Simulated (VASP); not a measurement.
Consider the following.

```xyz
3
Lattice="0.0000 3.3452 3.3452 3.3452 0.0000 3.3452 3.3452 3.3452 0.0000" Properties=species:S:1:pos:R:3 pbc="T T T"
Mg     1.6726     1.6726     1.6726
Mg     5.0178     5.0178     5.0178
Sn     6.6904     3.3452     3.3452
```

The numbers are results of vdW-DF-cx, VASP's PBE PAW potentials (set 64) (plane waves; VASP), not measurements. Settings: 520 eV cut-off, 8×8×8 Γ-centred mesh, first-order Methfessel-Paxton smearing of 0.10 eV, potentials Mg Sn_d.

Task: Give the stress tensor in GPa (positive for a compressed cell).

Result: 
```
1.40  0.00  0.00
0.00  1.40  0.00
0.00  0.00  1.40
```
The pressure is its mean diagonal, 1.40 GPa.

The compound is Mg2Sn in the antifluorite structure. This cell is one point of a volume scan, at 0.97 of the reference volume.
